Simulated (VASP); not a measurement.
# From an unnamed-code input to VASP: Ga2BiP (distorted ordered alloy on zincblende lattice)

Unnamed-code input

```yaml
crystal:
  lattice:
    - [2.0748, 1.1739, 6.5315]
    - [-2.1513, 1.1964, 6.5507]
    - [-0.0188, -2.3813, 6.543]
  atoms:
    - { symbol: P, position: [0.9841, 0.0279, 0.9912] }
    - { symbol: Bi, position: [0.4702, 0.4989, 0.523] }
    - { symbol: Ga, position: [0.6218, 0.6501, 0.6326] }
    - { symbol: Ga, position: [0.0817, 0.1082, 0.1556] }
kpoints:
  mp_grid: { grid: [6, 6, 6] }
hamiltonian:
  xc: pbe
scf:
  occupations: { method: fermi_dirac, width: 0.02 }
  n_extra_bands: 5
output:
  forces: true
  stress: true
  eigenvalues: true
```

Which VASP files do the same job?



INCAR

```
NELM = 120
ENCUT = 520
NBANDS = 31
LASPH = .TRUE.
ISMEAR = -1
GGA = PE
LREAL = .FALSE.
LCHARG = .FALSE.
SIGMA = 0.02
ISIF = 2
LWAVE = .FALSE.
IBRION = -1
EDIFF = 1E-7
NSW = 0
PREC = Accurate
```

KPOINTS

```
KPOINTS created by Atomic Simulation Environment
0
Gamma
6 6 6
0 0 0
```

POSCAR

```
P  Bi Ga
 1.0000000000000000
     2.0748000000000002    1.1738999999999999    6.5315000000000003
    -2.1513000000000000    1.1963999999999999    6.5507000000000000
    -0.0188000000000000   -2.3813000000000000    6.5430000000000001
 P   Bi  Ga
   1   1   2
Cartesian
  1.9631548500000002 -1.1717300100000001 13.0958352799999993
 -0.1075450099999999 -0.0965681600000000  9.7612445300000008
 -0.1203423699999998  0.0013002799999998 12.4589985700000003
 -0.0661847800000000 -0.1451721700000000  2.2605000899999999
```

VASP ran with the recommended PBE PAW datasets (46 valence electrons in the cell). Other inputs would serve too.

```csv
,unnamed code,VASP
gap between bands v and c on the k mesh,-0.04 eV (bands overlap: a metal),-0.04 eV (bands overlap: a metal)
least direct gap on the k mesh,0.24 eV,0.24 eV
pressure,5.8 GPa,5.8 GPa
largest force,1.05 eV/Å,1.04 eV/Å
```

Datasets and cutoffs are each program's own. VASP's cell holds 46 valence electrons and the unnamed code's 46. The unnamed code's stress includes a Pulay correction; VASP's doesn't.

Time and hardware: the PBE single point behind this (4 atoms in its input) took 19 min (wall time) on one MPI rank of Intel Xeon Platinum 8488C. Launch command: `mpirun -np 1 vasp_std`. The host was shared, so the time is rough.
